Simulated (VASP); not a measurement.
These are PBEsol GGA, VASP's PBE PAW potentials (set 64) (plane waves; VASP) values and carry that method's errors.

VASP input:

**KPOINTS**
```
kpoints
0
G
4 4 4
```

**INCAR**
```
# general
SYSTEM =La3Ga
PREC   =Accurate
ENCUT  =300
LREAL  =.FALSE.
LASPH  =.TRUE.

# electronic loop
EDIFF  =1E-6
NELM   =100
ALGO   =Normal
LMAXMIX=6

# smearing
ISMEAR =-1
SIGMA  =0.1

# functional
GGA    =PS

# ions
ISIF   =2

# output
LWAVE  =.FALSE.
LCHARG =.FALSE.
```

File POSCAR:
```
La3Ga
1
    5.6600000000     0.0000000000     0.0000000000
    0.0000000000     5.6600000000     0.0000000000
    0.0000000000     0.0000000000     5.6600000000
La Ga
3 1
Direct
  0.0000000000   0.5000000000   0.5000000000
  0.5000000000   0.0000000000   0.5000000000
  0.5000000000   0.5000000000   0.0000000000
  0.0000000000   0.0000000000   0.0000000000
```

POTCAR, in this order: La Ga_d (PBE.64 set). Program: vasp_std.

The resulting files:

### OSZICAR
```
       N       E                     dE             d eps       ncg     rms          rms(c)
DAV:   1     0.510485821742E+03    0.51049E+03   -0.13179E+04   540   0.155E+03
DAV:   2     0.948367854937E+02   -0.41565E+03   -0.41039E+03   908   0.490E+02
DAV:   3    -0.511956803850E+01   -0.99956E+02   -0.98954E+02   788   0.245E+02
DAV:   4    -0.159897269528E+02   -0.10870E+02   -0.10693E+02   997   0.796E+01
DAV:   5    -0.177439319010E+02   -0.17542E+01   -0.16743E+01  1056   0.291E+01    0.311E+00
DAV:   6    -0.179848967345E+02   -0.24096E+00   -0.32338E+00  1048   0.121E+01    0.159E+00
DAV:   7    -0.180144896530E+02   -0.29593E-01   -0.60347E-01  1080   0.516E+00    0.424E-01
DAV:   8    -0.180221997658E+02   -0.77101E-02   -0.10047E-01  1064   0.189E+00    0.128E-01
DAV:   9    -0.180241714042E+02   -0.19716E-02   -0.20656E-02  1080   0.801E-01    0.649E-02
DAV:  10    -0.180248160691E+02   -0.64466E-03   -0.57425E-03  1064   0.324E-01    0.402E-02
DAV:  11    -0.180250619391E+02   -0.24587E-03   -0.21031E-03  1048   0.166E-01    0.969E-03
DAV:  12    -0.180251429665E+02   -0.81027E-04   -0.80849E-04  1000   0.859E-02    0.512E-03
DAV:  13    -0.180251788514E+02   -0.35885E-04   -0.35555E-04   856   0.484E-02    0.249E-03
DAV:  14    -0.180251949083E+02   -0.16057E-04   -0.16390E-04   768   0.254E-02    0.945E-04
DAV:  15    -0.180252030018E+02   -0.80935E-05   -0.79558E-05   552   0.118E-02    0.973E-04
DAV:  16    -0.180252068784E+02   -0.38766E-05   -0.39787E-05   456   0.113E-02    0.641E-04
DAV:  17    -0.180252091188E+02   -0.22404E-05   -0.21766E-05   432   0.713E-03    0.672E-05
DAV:  18    -0.180252103667E+02   -0.12479E-05   -0.12453E-05   408   0.738E-03    0.522E-05
DAV:  19    -0.180252111674E+02   -0.80071E-06   -0.79934E-06   408   0.526E-03
   1 F= -.18025211E+02 E0= -.17892695E+02  d E =-.265032E+00
```

OUTCAR:
```
------------------------ aborting loop because EDIFF is reached ----------------------------------------
  FORCE on cell =-STRESS in cart. coord.  units (eV):
  Direction    XX          YY          ZZ          XY          YZ          ZX
  --------------------------------------------------------------------------------------
  Total       -9.4207363     -9.4207363     -9.4207363      0.0000000      0.0000000      0.0000000
  in kB      -83.2426962    -83.2426962    -83.2426962      0.0000000      0.0000000      0.0000000
  external PRESSURE =     -83.2426962 kB  Pullay stress =       0.0000000 kB
  volume of cell :      181.32
      direct lattice vectors                 reciprocal lattice vectors
     5.660000000  0.000000000  0.000000000     0.176678445  0.000000000  0.000000000
     0.000000000  5.660000000  0.000000000     0.000000000  0.176678445  0.000000000
     0.000000000  0.000000000  5.660000000     0.000000000  0.000000000  0.176678445
 POSITION                                       TOTAL-FORCE (eV/Angst)
 -----------------------------------------------------------------------------------
      0.00000      2.83000      2.83000         0.000000      0.000000      0.000000
      2.83000      0.00000      2.83000         0.000000      0.000000      0.000000
      2.83000      2.83000      0.00000         0.000000      0.000000      0.000000
      0.00000      0.00000      0.00000         0.000000      0.000000      0.000000
 -----------------------------------------------------------------------------------
    total drift:                                0.000000     -0.000000     -0.000000
  FREE ENERGIE OF THE ION-ELECTRON SYSTEM (eV)
  ---------------------------------------------------
  free  energy   TOTEN  =       -18.0252111674 eV

  energy  without entropy=      -17.7601789306  energy(sigma->0) =      -17.89269505
```
(Selected blocks of OUTCAR.)

The large negative pressure means that the cell wants to shrink: it is strongly stretched, with more volume per atom than even pure lanthanum has. At this cut-off the stress also carries a Pulay error, which pulls relaxed volumes low.

The structure comes from a La3Ga entry of the Crystallography Open Database, whose lattice constant looks too large for the real compound. The cell was not relaxed at this level, so the energy and stress are those of a stretched cell, not of La3Ga at equilibrium.
